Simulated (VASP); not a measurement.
Output of a VASP run:

File OSZICAR:
```
       N       E                     dE             d eps       ncg     rms          rms(c)
DAV:   1     0.144843401695E+03    0.14484E+03   -0.10460E+04   280   0.149E+03
DAV:   2     0.320477863338E+00   -0.14452E+03   -0.14294E+03   310   0.369E+02
DAV:   3    -0.104592241964E+02   -0.10780E+02   -0.10737E+02   348   0.994E+01
DAV:   4    -0.106496667799E+02   -0.19044E+00   -0.19031E+00   346   0.137E+01
DAV:   5    -0.106533332749E+02   -0.36665E-02   -0.36664E-02   352   0.192E+00    0.351E+00
DAV:   6    -0.990794861829E+01    0.74538E+00   -0.16740E+00   338   0.770E+00    0.271E+00
DAV:   7    -0.986656736584E+01    0.41381E-01   -0.21748E-01   308   0.255E+00    0.168E+00
DAV:   8    -0.988220967074E+01   -0.15642E-01   -0.21023E-02   280   0.127E+00    0.454E-01
DAV:   9    -0.988319230197E+01   -0.98263E-03   -0.11979E-03   352   0.252E-01    0.276E-01
DAV:  10    -0.988568294097E+01   -0.24906E-02   -0.37264E-03   280   0.274E-01    0.875E-02
DAV:  11    -0.988580328708E+01   -0.12035E-03   -0.14871E-04   298   0.709E-02    0.129E-02
DAV:  12    -0.988584754896E+01   -0.44262E-04   -0.15578E-04   280   0.623E-02    0.665E-03
DAV:  13    -0.988584843269E+01   -0.88373E-06   -0.62242E-06   304   0.125E-02
   1 F= -.98858484E+01 E0= -.98858484E+01  d E =-.988585E+01
       N       E                     dE             d eps       ncg     rms          rms(c)
DAV:   1    -0.988707705897E+01   -0.12295E-02   -0.28310E-02   340   0.295E+00    0.227E-01
DAV:   2    -0.988622054560E+01    0.85651E-03   -0.14000E-03   340   0.462E-01    0.103E-01
DAV:   3    -0.988602442835E+01    0.19612E-03   -0.34925E-04   328   0.263E-01    0.423E-02
DAV:   4    -0.988600235951E+01    0.22069E-04   -0.14686E-05   316   0.350E-02    0.164E-02
DAV:   5    -0.988599980007E+01    0.25594E-05   -0.82467E-07   206   0.940E-03    0.592E-03
DAV:   6    -0.988599977217E+01    0.27904E-07   -0.23435E-07   158   0.949E-03
   2 F= -.98859998E+01 E0= -.98859998E+01  d E =-.151339E-03
```

OUTCAR:
```
------------------------ aborting loop because EDIFF is reached ----------------------------------------
  FORCE on cell =-STRESS in cart. coord.  units (eV):
  Direction    XX          YY          ZZ          XY          YZ          ZX
  --------------------------------------------------------------------------------------
  Total        0.0259208      0.0259208      0.0259208     -0.0000000      0.0000000     -0.0000000
  in kB        0.5919979      0.5919979      0.5919979     -0.0000000      0.0000000     -0.0000000
  external PRESSURE =       0.5919979 kB  Pullay stress =       0.0000000 kB
  volume of cell :       70.15
      direct lattice vectors                 reciprocal lattice vectors
     0.000000000  3.273428525  3.273428525    -0.152745049  0.152745049  0.152745049
     3.273428525  0.000000000  3.273428525     0.152745049 -0.152745049  0.152745049
     3.273428525  3.273428525  0.000000000     0.152745049  0.152745049 -0.152745049
 POSITION                                       TOTAL-FORCE (eV/Angst)
 -----------------------------------------------------------------------------------
      1.63671      1.63671      1.63671        -0.000000      0.000000     -0.000000
      4.91014      4.91014      4.91014        -0.000000     -0.000000      0.000000
      3.27343      0.00000      3.27343         0.000000      0.000000     -0.000000
 -----------------------------------------------------------------------------------
    total drift:                                0.000000      0.000000      0.000000
  FREE ENERGIE OF THE ION-ELECTRON SYSTEM (eV)
  ---------------------------------------------------
  free  energy   TOTEN  =        -9.8859997722 eV

  energy  without entropy=       -9.8859997722  energy(sigma->0) =       -9.88599977

 reached required accuracy - stopping structural energy minimisation
```
(Selected blocks of OUTCAR.)

File POSCAR:
```
Na2S
1
    0.0000000000     3.2700000000     3.2700000000
    3.2700000000     0.0000000000     3.2700000000
    3.2700000000     3.2700000000     0.0000000000
Na S
2 1
Direct
  0.2500000000   0.2500000000   0.2500000000
  0.7500000000   0.7500000000   0.7500000000
  0.0000000000   0.0000000000   0.0000000000
```

### Question
Write an INCAR and KPOINTS that could have produced this output.

### Answer
One answer among several that fit: the input of the run itself, AM05 GGA, plane waves, VASP's PBE PAW potentials (set 64).

### KPOINTS
```
Automatic mesh
0
Gamma
5 5 5
0 0 0
```

INCAR:
```
NELM = 100   # most electronic steps
LASPH = T   # aspherical one-centre terms
GGA = AM   # AM05
EDIFFG = -0.02
ISIF = 3
NSW = 60
EDIFF = 1E-6
LWAVE = F
ISMEAR = 0   # Gaussian
SYSTEM = Na2S
LREAL = F   # projection in real space or not
LCHARG = F
ALGO = Normal   # blocked Davidson
SIGMA = 0.05   # width (eV)
PREC = Accurate
ENCUT = 520
IBRION = 2   # conjugate gradients
```

POTCAR, in this order: Na_pv S (PBE.64 set). Program: vasp_std.

The compound is Na2S in the antifluorite structure. This run relaxes it. Symmetry was kept, so distortions that lower it aren't found. The start is the result of an earlier pass.
